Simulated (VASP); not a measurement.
Given:

```
TlCl
1.0
    3.78338     0.00000     0.00000
    0.00000     3.78338     0.00000
    0.00000     0.00000     3.78338
Tl Cl
1 1
Direct
  0.00000   0.00000   0.00000
  0.50000   0.50000   0.50000
```

Computed with vdW-DF-cx, VASP's PBE PAW potentials (set 64) (plane waves; VASP). Numerical set-up: 520 eV cut-off, 7×7×7 Γ-centred mesh, Gaussian smearing of 0.050 eV, potentials Tl_d Cl.

Give the energy at these volumes per atom, relative to the lowest: 25.42, 26.23, 27.04, 27.85, 28.66 Å³.

10.6, 2.6, 0.0, 1.9, 7.5 meV/atom. A third-order Birch-Murnaghan fit gives B0 = 29.3 GPa and B0′ = 5.2.

The compound is TlCl in the CsCl type structure. It was relaxed first.
